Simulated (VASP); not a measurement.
Here is a VASP 6.6.1 calculation.

File INCAR:

```
SYSTEM = YCl3
  ALGO = Fast
  DIPOL = 0.5 0.5 0.500
  EDIFF = 1E-7
  ENCUT = 520
  GGA = PE
  IDIPOL = 3
  ISIF = 2
  ISMEAR = 0
  IVDW = 12
  LASPH = .True.
  LCHARG = .True.
  LDIPOL = .True.
  LELF = .True.
  LREAL = .False.
  LVACPOTAV = .True.
  LVHAR = .True.
  LWAVE = .False.
  NBANDS = 42
  NELM = 60
  PREC = Accurate
  SIGMA = 0.1
```

The input KPOINTS:

```
k-points
0
Gamma
  3 3 1
  0 0 0
```

POSCAR

```
YCl3
1.0
    7.0814900000      0.0000000000      0.0000000000
   -3.5407450000      6.1327502366      0.0000000000
    0.0000000000      0.0000000000     32.0000000000
Y Cl
2 6
Direct
    0.3333333333      0.6666666667      0.5000000000
    0.6666666667      0.3333333333      0.5000000000
    0.3600000000      0.0000000000      0.5516955938
    0.0000000000      0.3600000000      0.5516955938
    0.6400000000      0.6400000000      0.5516955938
    0.6400000000      0.0000000000      0.4483044062
    0.0000000000      0.6400000000      0.4483044062
    0.3600000000      0.3600000000      0.4483044062
```

Potentials or basis: VASP PAW PBE potentials, release 64 (Y_sv, Cl).

Command:

```console
$ cat potpaw_PBE.64/Y_sv/POTCAR potpaw_PBE.64/Cl/POTCAR > POTCAR
$ mpirun -np 1 vasp_std > vasp.out
```

Task: Estimate the ionisation potential of the upper face.

Result: 8.41 eV.

Task: What does it give for the largest force?

Result: 1.313 eV/Å.

Forces on the atoms (eV/Å):
```
Y    0.000  0.000  0.000
Y    0.000  0.000  0.000
Cl   0.620  0.000 -1.157
Cl  -0.310  0.537 -1.157
Cl  -0.310 -0.537 -1.157
Cl  -0.620  0.000  1.157
Cl   0.310 -0.537  1.157
Cl   0.310  0.537  1.157
```

The PBE+D3(BJ) single point behind this (8 atoms in its input) took 7.2 min of wall time on one MPI rank of Intel Xeon 6975P-C (Granite Rapids). The host was shared with other jobs.
